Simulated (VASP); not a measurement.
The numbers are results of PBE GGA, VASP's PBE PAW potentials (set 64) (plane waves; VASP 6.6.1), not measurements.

VASP ran on this input.

**INCAR**
```
SYSTEM = HfO2
PREC = Accurate
ENCUT = 400
EDIFF = 1E-6
NELM = 100
ALGO = Normal
LREAL = .FALSE.
LASPH = .TRUE.
ISMEAR = -1
SIGMA = 0.01
GGA = PE
LMAXMIX = 6
LWAVE = .FALSE.
LCHARG = .FALSE.
ISIF = 2
```

### POSCAR
```
HfO2
1
    3.5249300000     0.0000000000     0.0000000000
    0.0000000000     3.5249300000     0.0000000000
    0.0000000000     0.0000000000     5.1237620000
Hf O
2 4
Direct
  0.5000000000   0.5000000000   0.5000000000
  0.0000000000   0.0000000000   0.0000000000
  0.0000000000   0.5000000000   0.6972100000
  0.0000000000   0.5000000000   0.1972100000
  0.5000000000   0.0000000000   0.8027900000
  0.5000000000   0.0000000000   0.3027900000
```

KPOINTS_OPT:
```
k-points along high-symmetry lines
6
Line-mode
Reciprocal
  0.000000   0.000000   0.000000 ! GAMMA
  0.000000   0.500000   0.000000 ! X

  0.000000   0.500000   0.000000 ! X
  0.500000   0.500000   0.000000 ! M

  0.500000   0.500000   0.000000 ! M
  0.000000   0.000000   0.000000 ! GAMMA

  0.000000   0.000000   0.000000 ! GAMMA
  0.000000   0.000000   0.500000 ! Z

  0.000000   0.000000   0.500000 ! Z
  0.000000   0.500000   0.500000 ! R

  0.000000   0.500000   0.500000 ! R
  0.500000   0.500000   0.500000 ! A

  0.500000   0.500000   0.500000 ! A
  0.000000   0.000000   0.500000 ! Z

  0.000000   0.500000   0.000000 ! X
  0.000000   0.500000   0.500000 ! R

  0.500000   0.500000   0.000000 ! M
  0.500000   0.500000   0.500000 ! A
```

**KPOINTS**
```
K-points
0
gamma
  8 8 5
```

POTCAR, in this order: Hf_pv O (PBE.64 set). Program: vasp_std.

At this cut-off the stress carries a Pulay error, which pulls relaxed volumes low. The path is coarsely sampled, so an indirect gap can come out somewhat too large. Unless said otherwise, spin-orbit coupling is left out, though it shifts the bands of the heavy elements here.

Question: Predict the energy per atom (σ→0), pressure, largest force, band gap (over mesh and band path).

Answer: 
| Quantity | Value |
|---|---|
| energy per atom (σ→0) | -10.103 eV/atom |
| band gap (over mesh and band path) | 4.85 eV |
| pressure | 8.43 GPa |
| largest force | 0.255 eV/Å |

OSZICAR:
```
...
DAV:  10    -0.606200464108E+02    0.30135E-03   -0.62493E-03  2830   0.540E-01    0.213E-01
DAV:  11    -0.606200756565E+02   -0.29246E-04   -0.42934E-04  2958   0.140E-01    0.881E-02
DAV:  12    -0.606201076922E+02   -0.32036E-04   -0.40492E-05  2756   0.418E-02    0.837E-02
DAV:  13    -0.606201101022E+02   -0.24100E-05   -0.16910E-06  2624   0.915E-03    0.127E-02
DAV:  14    -0.606201103018E+02   -0.19954E-06   -0.28183E-07  1270   0.345E-03
   1 F= -.60620110E+02 E0= -.60620110E+02  d E =-.599299E-14
       N       E                     dE             ncg
       N       E                     dE             ncg
```

The structure is tetragonal HfO2 (P4_2/nmc) from a computed database's entry, with the cell scaled and not relaxed afterwards. The pressure, forces and gap therefore belong to a compressed cell, not to the equilibrium one. How this phase stands against others isn't given here.
